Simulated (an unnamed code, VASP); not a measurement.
# CaTi2Ga2: VASP beside the unnamed code

One calculation is typed for both programs; each brings its own data sets. How far apart do they land? The two relaxations start from unlike cells of this crystal (the structure described is the unnamed code's start), so only their ends are compared.

Main program and level: unnamed code; plane waves, with VASP 6.6.1 beside it; PBE.

### Step 1. The starting structure

It takes space group C2/m (No. 12, monoclinic). Conventional cell: a = 5.963 Å, b = 6.006 Å, c = 5.986 Å, α = 90.00°, β = 119.55°, γ = 90.00°. Nearest to Ga lie 1 Ga at 2.35 Å and 4 Ti at 2.52 to 2.59 Å and 4 Ca at 3.15 to 3.26 Å. Nearest to Ti lie 4 Ga at 2.52 to 2.59 Å and 4 Ti at 2.98 to 3.02 Å and 4 Ca at 3.34 to 3.37 Å. Nearest to Ca lie 8 Ga at 3.15 to 3.26 Å and 8 Ti at 3.34 to 3.37 Å. Farther neighbours are not listed.

As a file:

```cif
data_structure
_symmetry_space_group_name_H-M 'C2/m'
_symmetry_Int_Tables_number 12
_cell_length_a 5.9630
_cell_length_b 6.0060
_cell_length_c 5.9860
_cell_angle_alpha 90.000
_cell_angle_beta 119.550
_cell_angle_gamma 90.000
_cell_volume 186.50
loop_
_atom_site_label
_atom_site_type_symbol
_atom_site_symmetry_multiplicity
_atom_site_Wyckoff_symbol
_atom_site_fract_x
_atom_site_fract_y
_atom_site_fract_z
_atom_site_occupancy
Ga1 Ga 4 i 0.60190 0.00000 0.22520 1
Ti1 Ti 4 h 0.50000 0.25140 0.50000 1
Ca1 Ca 2 a 0.00000 0.00000 0.00000 1
```

### Step 2. VASP: relaxation of cell and atoms, PBE

The relaxed volume is the usual yardstick between codes: in a stiff, nearly cubic crystal its relative difference is about their pressure difference at one cell divided by the bulk modulus.

Lines of VASP's logs that name or quote its potential files are left out.

Contents of INCAR:

```
SYSTEM = CaTi2Ga2
PREC = Accurate
ENCUT = 500
EDIFF = 1E-07
NELM = 120
ISMEAR = -1
SIGMA = 0.05
LREAL = .FALSE.
ALGO = Normal
GGA = PE
NBANDS = 37
LASPH = .TRUE.
LORBIT = 11
LWAVE = .FALSE.
LCHARG = .FALSE.
ISIF = 3
IBRION = 2
NSW = 80
EDIFFG = -0.005
GGA_COMPAT = .FALSE.
NELMIN = 4
KPAR = 2
```

Contents of POSCAR:

```
CaTi2Ga2
1.0
    2.9246244303     -2.9188729387     -0.0101910834
    2.9246244303      2.9188729387     -0.0101910834
   -2.9021548314      0.0000000000      6.0462058954
Ga Ti Ca
2 2 1
Direct
    0.6069199768      0.6069199768      0.2140204269
    0.3930800232      0.3930800232      0.7859795731
    0.2498654164      0.7501345836      0.5000000000
    0.7501345836      0.2498654164      0.5000000000
    0.0000000000      0.0000000000      0.0000000000
```

Contents of KPOINTS:

```
Automatic mesh
0
Gamma
7 7 5
0 0 0
```

The projector-augmented-wave data sets are Ga_d, Ti_sv and Ca_sv (PBE family, release 64).

Started as:

```sh
> mpirun -np 2 vasp_std
```

Numbers of over 12 decimals in the logs are rounded to 6 here.

Output:

```text
[banner, memory and clock lines left out]
running    2 mpi-ranks, on    1 nodes
 distrk:  each k-point on    1 cores,    2 groups
 distr:  one band on    1 cores,    1 groups

 POSCAR found type information on POSCAR GaTiCa
 POSCAR found :  3 types and       5 ions
 LDA part: xc-table for (Slater+PW92), standard interpolation
 POSCAR, INCAR and KPOINTS ok, starting setup
 FFT: planning ... GRIDC
 FFT: planning ... GRID_SOFT
 FFT: planning ... GRID
 WAVECAR not read
 entering main loop
       N       E                     dE             d eps       ncg     rms          rms(c)
DAV:   1     0.652621719114E+03    0.65262E+03   -0.29407E+04  5366   0.237E+03
DAV:   2     0.600537903494E+02   -0.59257E+03   -0.58260E+03  5409   0.616E+02
DAV:   3    -0.193279292997E+02   -0.79382E+02   -0.77479E+02  7397   0.186E+02
DAV:   4    -0.279831656017E+02   -0.86552E+01   -0.85331E+01  8616   0.496E+01
DAV:   5    -0.285458241318E+02   -0.56266E+00   -0.56196E+00  7829   0.965E+00    0.135E+01
DAV:   6    -0.277153333254E+02    0.83049E+00   -0.80609E+01  7272   0.328E+01    0.119E+01
DAV:   7    -0.245953372289E+02    0.31200E+01   -0.21423E+01  6646   0.213E+01    0.380E+00
DAV:   8    -0.245254309623E+02    0.69906E-01   -0.16290E+00  6477   0.725E+00    0.137E+00
DAV:   9    -0.245362507568E+02   -0.10820E-01   -0.23329E-01  8189   0.267E+00    0.672E-01
DAV:  10    -0.245394836458E+02   -0.32329E-02   -0.13580E-02  7338   0.676E-01    0.288E-01
DAV:  11    -0.245403672465E+02   -0.88360E-03   -0.32843E-03  7950   0.318E-01    0.819E-02
DAV:  12    -0.245404271614E+02   -0.59915E-04   -0.53178E-04  8359   0.107E-01    0.282E-02
DAV:  13    -0.245404354923E+02   -0.83309E-05   -0.41310E-05  7680   0.366E-02    0.695E-03
DAV:  14    -0.245404325755E+02    0.29168E-05   -0.82644E-06  7487   0.176E-02    0.541E-03
DAV:  15    -0.245404325698E+02    0.57080E-08   -0.10992E-06  6531   0.687E-03    0.117E-03
DAV:  16    -0.245404324990E+02    0.70839E-07   -0.94357E-08  4039   0.174E-03
   1 F= -.24540432E+02 E0= -.24512458E+02  d E =-.245404E+02
[...]
2 F= -.24540625E+02 E0= -.24512485E+02  d E =-.192707E-03
[...]
3 F= -.24540626E+02 E0= -.24512474E+02  d E =-.193277E-03
[...]
4 F= -.24540697E+02 E0= -.24512477E+02  d E =-.713439E-04
[...]
5 F= -.24540706E+02 E0= -.24512436E+02  d E =-.805210E-04
[...]
6 F= -.24540708E+02 E0= -.24512448E+02  d E =-.818129E-04
[...]
7 F= -.24540708E+02 E0= -.24512452E+02  d E =-.819173E-04
 curvature:  -1.26 expect dE=-0.738E-05 dE for cont linesearch -0.744E-07
 ZBRENT: accuracy reached
 trial: gam=-0.01899 g(F)=  0.381E-05 g(S)=  0.206E-05 ort = 0.283E-05 (trialstep = 0.112E+01)
 search vector abs. value=  0.582E-05
 bond charge predicted
       N       E                     dE             d eps       ncg     rms          rms(c)
DAV:   1    -0.245407627309E+02   -0.54979E-04   -0.18747E-03  7096   0.359E-01    0.544E-02
DAV:   2    -0.245407518482E+02    0.10883E-04   -0.72978E-04  6323   0.154E-01    0.366E-02
DAV:   3    -0.245407126456E+02    0.39203E-04   -0.24973E-04  6589   0.691E-02    0.144E-02
DAV:   4    -0.245407091144E+02    0.35312E-05   -0.19129E-05  7836   0.282E-02    0.304E-03
DAV:   5    -0.245407097504E+02   -0.63601E-06   -0.37004E-06  7125   0.853E-03    0.308E-03
DAV:   6    -0.245407100750E+02   -0.32456E-06   -0.26811E-07  5308   0.279E-03    0.194E-03
DAV:   7    -0.245407106643E+02   -0.58928E-06   -0.34538E-07  5831   0.349E-03    0.365E-04
DAV:   8    -0.245407107204E+02   -0.56114E-07   -0.60600E-08  3078   0.134E-03
   8 F= -.24540711E+02 E0= -.24512452E+02  d E =-.302690E-05
 trial-energy change:   -0.000003  1 .order   -0.000004   -0.000007   -0.000001
 step:   1.3043(harm=  1.3043)  dis= 0.00039  next Energy=   -24.540711 (dE=-0.380E-05)
 reached required accuracy - stopping structural energy minimisation
```

OUTCAR, selected parts (step 2):

```text
ion  position               nearest neighbor table
   1  0.607  0.607  0.214-   2 2.58   3 2.69   4 2.69   4 2.69   3 2.69
   2  0.393  0.393  0.786-   1 2.58   3 2.69   4 2.69   3 2.69   4 2.69
   3  0.250  0.750  0.500-   1 2.69   2 2.69   2 2.69   1 2.69   4 2.92   4 2.92
   4  0.750  0.250  0.500-   1 2.69   2 2.69   2 2.69   1 2.69   3 2.92   3 2.92
   5  0.000  0.000  0.000-

  LATTYP: Found a base centered monoclinic cell.
 ALAT       =     5.8492843721
 B/A-ratio  =     0.9980273664
 C/A-ratio  =     1.1465755735
 COS(beta)  =    -0.4358669459

 Subroutine GETGRP returns: Found  4 space group operations
 (whereof  4 operations were pure point group operations)

The static configuration has the point symmetry C_2h.

 Found     72 irreducible k-points:

   k-points           NKPTS =     72   k-points in BZ     NKDIM =     72   number of bands    NBANDS=     37

   dimension x,y,z NGX =    30 NGY =   30 NGZ =   50
   dimension x,y,z NGXF=    60 NGYF=   60 NGZF=  100

   ENCUT  =  500.0 eV  36.75 Ry    6.06 a.u.   7.53  7.53 12.23*2*pi/ulx,y,z

   NELECT =      60.0000    total number of electrons

 k-points in reciprocal lattice and weights: Automatic mesh
   0.00000000  0.00000000  0.00000000       0.004
   0.14285714 -0.00000000  0.00000000       0.016
   0.28571429 -0.00000000 -0.00000000       0.016
   0.42857143 -0.00000000  0.00000000       0.016
   0.14285714  0.14285714  0.00000000       0.008
   0.28571429  0.14285714  0.00000000       0.016
   0.42857143  0.14285714  0.00000000       0.016
  -0.42857143  0.14285714  0.00000000       0.016
  -0.28571429  0.14285714  0.00000000       0.016
[...]
-0.14285714 -0.28571429  0.40000000       0.016
  -0.14285714 -0.14285714  0.40000000       0.008

 average (electrostatic) potential at core
       1 -64.3958       2 -64.3958       3 -75.5984       4 -75.5984       5 -43.9567

 E-fermi :   5.2428

 k-point     1 :       0.0000    0.0000    0.0000
  band No.  band energies     occupation
    ...
     25       1.6958      2.00000
     26       3.9057      2.00000
     27       4.3398      2.00000
     28       4.3449      2.00000
     29       4.6424      1.99999
     30       5.9793      0.00000
     31       6.4505      0.00000
     32       6.4535      0.00000
     33       6.6615      0.00000
     34       7.0496      0.00000
    ...

 k-point     2 :       0.1429   -0.0000    0.0000
  band No.  band energies     occupation
    ...
     25       1.9772      2.00000
     26       3.8967      2.00000
     27       4.0452      2.00000
     28       4.3698      2.00000
     29       4.7881      1.99978
     30       5.6825      0.00030
     31       6.0356      0.00000
     32       6.3372      0.00000
     33       6.9040      0.00000
     34       7.0240      0.00000
    ...

 k-point     3 :       0.2857   -0.0000   -0.0000
  band No.  band energies     occupation
    ...
     26       3.0677      2.00000
     27       4.1615      2.00000
     28       4.5117      2.00000
     29       4.9115      1.99735
     30       5.1588      1.68573
     31       5.9631      0.00000
     32       6.0697      0.00000
     33       6.7694      0.00000
     34       6.8965      0.00000
     35       6.9470      0.00000
    ...

  Total        0.0044547      0.0037582      0.0102259      0.0000000      0.0000000      0.0005224
  in kB        0.0691819      0.0583653      0.1588084      0.0000000      0.0000000      0.0081136
  external PRESSURE =       0.0954519 kB  Pullay stress =       0.0000000 kB

  energy-cutoff  :      500.00
  volume of cell :      103.17
      direct lattice vectors                 reciprocal lattice vectors
     2.922087719 -2.916072471 -0.010350814     0.171400889 -0.171463503  0.081967598
     2.922087719  2.916072471 -0.010350814     0.171400889  0.171463503  0.081967598
    -2.899904854  0.000000000  6.063935970     0.000585144  0.000000000  0.165189222

 POSITION                                       TOTAL-FORCE (eV/Angst)
 -----------------------------------------------------------------------------------
      2.92688      0.00000      1.28497         0.000933      0.000000     -0.003600
      0.01739      0.00000      4.75827        -0.000933      0.000000      0.003600
      1.47214      1.45881      3.02162         0.000000     -0.000378      0.000000
      1.47214     -1.45881      3.02162         0.000000      0.000378      0.000000
      2.92209      2.91607     -0.01035         0.000000      0.000000     -0.000000
 -----------------------------------------------------------------------------------
    total drift:                               -0.000000      0.000000     -0.000000

  FREE ENERGIE OF THE ION-ELECTRON SYSTEM (eV)
  ---------------------------------------------------
  free  energy   TOTEN  =       -24.5407107204 eV

  energy  without entropy=      -24.4841934531  energy(sigma->0) =      -24.51245209

 reached required accuracy - stopping structural energy minimisation

 total charge
# of ion       s       p       d       tot
------------------------------------------
    1        0.953   0.863   9.933  11.750
    2        0.953   0.863   9.933  11.750
    3        2.207   6.099   1.873  10.179
    4        2.207   6.099   1.873  10.179
    5        2.043   5.855   0.243   8.142
--------------------------------------------------
tot          8.364  19.779  23.856  51.999

[... 3 further parts left out ...]
```

The k-mesh is coarse for a metal. The run keeps the 4 symmetry operations of its start, so it cannot find a distortion of lower symmetry.

### Step 3. The unnamed code: relaxation of cell and atoms, PBE

The unnamed code runs on its PAW soft_1 files.

Its own start cell and the same functional, mesh and smearing now go to the unnamed code, which takes its cutoff from its data sets.

Contents of input.yaml:

```yaml
crystal:
  lattice:
    - [2.9815, -3.003, 0.0]
    - [2.9815, 3.003, 0.0]
    - [-2.952192846, 0.0, 5.207374905]
  atoms:
    - { symbol: Ga, position: [0.6019, 0.6019, 0.2252] }
    - { symbol: Ga, position: [0.3981, 0.3981, 0.7748] }
    - { symbol: Ti, position: [0.2486, 0.7514, 0.5] }
    - { symbol: Ti, position: [0.7514, 0.2486, 0.5] }
    - { symbol: Ca, position: [0.0, 0.0, 0.0] }
kpoints:
  mp_grid: { grid: [7, 7, 5] }
scf:
  occupations: { method: fermi_dirac, width: 0.05 }
hamiltonian:
  xc: pbe
  pseudopotentials: { kind: paw, paw: { folder: soft_1 } }
relax:
  f_tol: 0.015
  max_steps: 70
  cell: {}
output:
  forces: true
  stress: true
```

Started as:

```sh
> dft run input.yaml --threads 4 --pin off --max-ram 8192MiB --backend cpu --events-out ev --progress --plain --runs-dir out
```

Output:

```text
Engine: dft, aarch64-unknown-linux-gnu
Pseudopotentials: kind: paw
Pseudopotential: Ga, paw, valence charge 13, recommended cutoff 420 eV (normal), soft_1/Ga.paw
Pseudopotential: Ti, paw, valence charge 12, recommended cutoff 420 eV (normal), soft_1/Ti.paw
Pseudopotential: Ca, paw, valence charge 10, recommended cutoff 420 eV (normal), soft_1/Ca.paw
Functional definition: PBE
  parameter kappa = 0.804
  parameter beta = 0.066725
  exchange = pbe_x(kappa = kappa, mu = beta*pi^2/3)
  correlation = pbe_c(beta = beta)
Crystal: 5 atoms, lattice volume = 93.248 Å³
Basis set: ecut = 420 eV, 1779 PW (Γ), exchange–correlation on 60×60×90 points (8 copies of the dense FFT grid, shifted against one another)
Bands: 36, of which v1, the nominal top of the filled ones, is band 30 counted from 1 (29 counted from 0)
Symmetry: 4 space group operations
Space group: C2/m (ITA 12), of the structure as read, at distance tolerance 4.5e-5 Å
k-points: 72 of 245
Non-local potential: Ga, projectors of the file, l = 0: 2, l = 1: 2, l = 2: 3, l = 3: 1
Non-local potential: Ti, projectors of the file, l = 0: 3, l = 1: 2, l = 2: 3, l = 3: 1
Non-local potential: Ca, projectors of the file, l = 0: 3, l = 1: 2, l = 2: 2
PAW form: soft (Blöchl's): semilocal exchange-correlation on the pseudo side does not see the compensation charge
PAW one-centre angular grid: Ga, 590 points (default); XC on 64 Gauss nodes
PAW one-centre angular grid: Ti, 590 points (default); XC on 64 Gauss nodes
PAW one-centre angular grid: Ca, 110 points (default); XC on 64 Gauss nodes
Initial density: superposition of atomic densities (chi_scale 0.1, normalization cell, long waves kept (reshape's long-wave potential 0.00 eV rms))
Initial wavefunctions: pseudopotential atomic-orbital guess
Functional: x = pbe(κ = 0.804, μ = 0.219515), c = pbe(β = 0.066725)
SCF iter   1: F=—  HF=-14383.617176 eV  |F-HF|=—  |Δ(HF+E_count)|=         —  Δρ=5.10e-2  dr2=3.21e0  ethr=3.10e-3  ⟨swp⟩=8.4  Hψ=10868  notcnv=0
preconditioner: auto → Kerker (q_TF=auto, 2.535 Å⁻¹)  [metal: Δε(μ)=0.019 eV  Ē_g=11.030 eV  σ=0.050 eV  W_gap=0.09  n_scr=32 (ndim 8)  ℏωp=24.9 eV  f_vac=0.000  D(μ)=5.27/eV (n_scr^D=42)]
SCF iter   2: F=—  HF=-14382.777451 eV  |F-HF|=—  |Δ(HF+E_count)|=   8.40e-1  Δρ=2.40e-2  dr2=7.70e-1  ethr=3.10e-3  ⟨swp⟩=2.3  Hψ=4931  notcnv=0  defer=2
SCF iter   3: F=—  HF=-14382.615913 eV  |F-HF|=—  |Δ(HF+E_count)|=   1.62e-1  Δρ=1.27e-2  dr2=2.70e-1  ethr=1.28e-3  ⟨swp⟩=2.1  Hψ=4322  notcnv=0  defer=2
SCF iter   4: F=—  HF=-14382.567773 eV  |F-HF|=—  |Δ(HF+E_count)|=   4.81e-2  Δρ=4.55e-3  dr2=1.95e-2  ethr=4.50e-4  ⟨swp⟩=2.4  Hψ=4394  notcnv=0  defer=2
SCF iter   5: F=—  HF=-14382.568927 eV  |F-HF|=—  |Δ(HF+E_count)|=   1.15e-3  Δρ=1.43e-3  dr2=2.80e-3  ethr=3.26e-5  ⟨swp⟩=2.9  Hψ=4470  notcnv=0  defer=2
SCF iter   6: F=—  HF=-14382.568358 eV  |F-HF|=—  |Δ(HF+E_count)|=   5.69e-4  Δρ=4.12e-4  dr2=2.50e-4  ethr=4.67e-6  ⟨swp⟩=2.1  Hψ=3861  notcnv=0  defer=2
SCF iter   7: F=—  HF=-14382.568361 eV  |F-HF|=—  |Δ(HF+E_count)|=   3.47e-6  Δρ=1.47e-4  dr2=3.65e-5  ethr=4.17e-7  ⟨swp⟩=2.0  Hψ=3901  notcnv=0  defer=2
SCF iter   8: F=—  HF=-14382.568346 eV  |F-HF|=—  |Δ(HF+E_count)|=   1.53e-5  Δρ=4.14e-5  dr2=1.40e-6  ethr=6.08e-8  ⟨swp⟩=2.0  Hψ=3123  notcnv=0  defer=2
SCF iter   9: F=—  HF=-14382.568347 eV  |F-HF|=—  |Δ(HF+E_count)|=   4.28e-7  Δρ=1.17e-5  dr2=1.18e-7  ethr=2.33e-9  ⟨swp⟩=2.0  Hψ=4108  notcnv=0  defer=2
SCF iter  10: F=-14382.568347 eV  HF=-14382.568347 eV  |F-HF|=1.32e-9  |Δ(HF+E_count)|=   1.87e-8  Δρ=2.54e-6  dr2=6.07e-9  ethr=1.67e-10  ⟨swp⟩=4.0  Hψ=7617  notcnv=0
SCF 1 converged in 10 iterations: F = -14382.568347 eV  dr2 = 6.07e-9
  greatest PAW one-centre occupation: 0.999 electrons in one spin orbital (limit 2), on the Ti atom at site 3 (counted from 0), in its partial waves of l = 0
relax step   1: F+E_penalty+E_count = -14382.56834658 eV  Δ(F+E_penalty+E_count) = +0.000e0 eV  max|allowed force component| = 3.644e-1 eV/Å  Δτ_max = 0.0000 Å  P = +11.527 GPa  Ω = 93.248 Å³  (10 SCF iters, dr2 threshold 1.00e-7 eV, accepted)
[...]
relax step   6: F+E_penalty+E_count = -14383.38162663 eV  Δ(F+E_penalty+E_count) = -4.845e-4 eV  max|allowed force component| = 4.341e-3 eV/Å  Δτ_max = 0.0052 Å  P = +0.034 GPa  Ω = 102.865 Å³  energy of the carried Pulay correction = -1.874e-3 eV  (6 SCF iters, dr2 threshold 2.85e-7 eV, accepted)
[...]
relax step   7: F+E_penalty+E_count = -14383.39004913 eV  Δ(F+E_penalty+E_count) = -8.422e-3 eV  max|allowed force component| = 4.365e-3 eV/Å  Δτ_max = 0.0000 Å  P = +0.189 GPa  Ω = 102.865 Å³  stress off target by 4.68e-1 GPa  SCF on the basis re-selected at this cell (its energy is not comparable with the rows above)  (8 SCF iters)
[...]
relax step   8: F+E_penalty+E_count = -14383.39064752 eV  Δ(F+E_penalty+E_count) = -5.984e-4 eV  max|allowed force component| = 2.656e-3 eV/Å  Δτ_max = 0.0010 Å  P = -0.010 GPa  Ω = 103.100 Å³  energy of the carried Pulay correction = -4.710e-5 eV  (6 SCF iters, dr2 threshold 5.00e-7 eV, accepted)
[...]
relax step   9: F+E_penalty+E_count = -14383.39069579 eV  Δ(F+E_penalty+E_count) = -4.826e-5 eV  max|allowed force component| = 2.644e-3 eV/Å  Δτ_max = 0.0000 Å  P = -0.010 GPa  Ω = 103.100 Å³  stress off target by 3.18e-2 GPa  SCF on the basis re-selected at this cell (its energy is not comparable with the rows above)  (6 SCF iters)
basis re-selected at this cell: Δ(F+E_penalty+E_count) = -4.826e-5 eV, ΔP = -0.001 GPa vs the last step (what re-selecting the basis moved, of the pressure what is left beyond the Pulay correction that the steps carried, after the strain that the cell walked since its last selection, with what the two solves' SCF thresholds leave and, on support functions, any second-order correction that the steps lacked; it is no m [...]
SCF converged after 6 iterations
Free energy (F): -14383.390696 eV
Harris-Foulkes:  -14383.390696 eV  (|F-HF|=0.00e0)
Internal energy: -14383.334553 eV  (E = F + TS)
E sigma→0 (E₀):  -14383.362625 eV
Entropy (-TS):   -0.056142 eV (-11.228 meV/atom)
Fermi energy:    9.654405 eV
--- Per-component energies (eV) ---
  E_band       = -573.078192
  E_kinetic    = 1038.405271
  E_local      = -5602.236394  (includes V_loc(G=0)·N_el)
  E_nonlocal   = 21.257980
  E_hartree    = 2875.862461
  E_xc         = -487.514110
  E_vxc        = -562.308219  (∫ρ·V_xc dr)
  E_paw        = -6924.746461  (= ΣΔE_a)
  E_vpaw       = -1219.921293  (= ΣTr[D̂ρ^β])
  E_aug_tail   = -0.000582  (compensation charges beyond the density's cutoff)
  E_ewald      = -5304.362719
  E_smearing   = -0.056142  (= −TS)
  E_closure    = 0.000000  (closes the sum)
  Σ components = -14383.390696   (vs F -14383.390696, Δ=0.00e0)
--- Forces (eV/Å), atoms counted from 1 ---
  atom   1  Ga    -0.00016391     0.00000000    -0.00123359
  atom   2  Ga     0.00016391    -0.00000000     0.00123359
  atom   3  Ti     0.00000000     0.00264445     0.00000000
  atom   4  Ti    -0.00000000    -0.00264445     0.00000000
  atom   5  Ca     0.00000000     0.00000000     0.00000000
  max |Σ_I F_I| component: 2.71e-20 eV/Å
--- Stress (GPa, compression-positive) ---
       -0.025942       0.000000      -0.001827
        0.000000      -0.031825       0.000000
       -0.001827       0.000000       0.026781
  P = ⅓ Tr σ = -0.0103 GPa (-0.103 kbar)
--- Relaxed structure (7 steps of the walk, 7 accepted, 2 SCFs on fresh bases) ---
  F+E_penalty+E_count = -14383.39069579 eV   max|allowed force component| = 2.644e-3 eV/Å   (the final SCF, on the basis selected at the relaxed cell)
  cell:  # Å, volume = 103.0999 Å³
    - [2.922417, -2.916796, -0.00728057]
    - [2.922417, 2.916796, -0.00728057]
    - [-2.906407, 1.8699946096358308e-17, 6.054797]
  atoms:
    - { symbol: Ga, position: [0.606948, 0.606948, 0.213768] }
    - { symbol: Ga, position: [0.393052, 0.393052, 0.786232] }
    - { symbol: Ti, position: [0.249934, 0.750066, 0.5] }
    - { symbol: Ti, position: [0.750066, 0.249934, 0.5] }
    - { symbol: Ca, position: [0, 0, 0] }
```

The job ended after 42 s (4 threads of Arm Neoverse V1, shared host; peak memory 0.58 GiB).

Reading the cycles: dr2 is the Hartree energy of the density residual (eV), the measure of convergence; HF is the Harris–Foulkes estimate of the energy, which meets the free energy F at convergence.

### Step 4. Side by side

Known differences besides the potentials themselves: the cutoff is 420 eV in the unnamed code and 500 eV in VASP; the unnamed code adds a Pulay correction to the stress that steers its cell, VASP none. Total energies have different zeros and are not compared.

The two programs side by side:

```tsv
quantity	unnamed code	VASP	difference
volume (Å³)	103.10	103.17	-0.06 %
edge a after relaxation, in the typed setting (Å)	4.129	4.128	+0.02 %
edge c after relaxation, in the typed setting (Å)	6.716	6.722	-0.08 %
```

### Step 5. Outcome

- difference in edge c after relaxation, in the typed setting (relaxation of cell and atoms, PBE): -0.082 %

In words: The difference in edge c after relaxation, in the typed setting is -0.082 % (relaxation of cell and atoms, PBE), within the 1.2 % picked in this series as the mark of a large difference, as far as the stopping tolerances let one tell. Such differences can come from data sets, numerical settings and the points named under the comparisons, not from the functional's error against experiment.

[Lines on the potential files, build, host, timing and source positions are cut from VASP's logs without a mark.]

[Logs are printed without paths, hosts, clocks, repeated set-up lines and the standing remarks that a program may print on its own settings, such as how far it seeks lower states.]

[Hosts, paths, dates, database ids (printed as entryN), source tags and the programs' standing remarks are cut or masked in the printed files.]

[VASP runs that did not converge can be left out without a line of their own.]
